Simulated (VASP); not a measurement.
A 63-atom supercell of C (diamond) holds Mg on the C site with a neighbouring C vacancy in charge state -1. Its atoms are relaxed in PBE twice, with the total moment held at 1 and at 3 μB, and the energies compared are HSE06 single points at these two geometries. Method: HSE06 screened hybrid, VASP's PBE PAW potentials (set 64) (plane waves; VASP 6.6.1). Run with PREC = Normal, LREAL = Auto, ISYM = 0, NELECT = 251.0, EDIFF = 1E-5, 400 eV cut-off, 1×1×1 Γ-centred mesh, Gaussian smearing of 0.050 eV, potentials C Mg.

The cell is charged, with a uniform compensating background. The supercell is sampled at Γ alone, which is coarse: total energies, pressure and levels can be off, energies of defects by several tenths of an eV.

Task: Which spin state lies lower, and by how much?

Result: The state with 1 μB lies lower, by 0.33 eV.

The cell is a supercell with a defect, built from C (diamond). The cell's shape comes from a PBE relaxation.
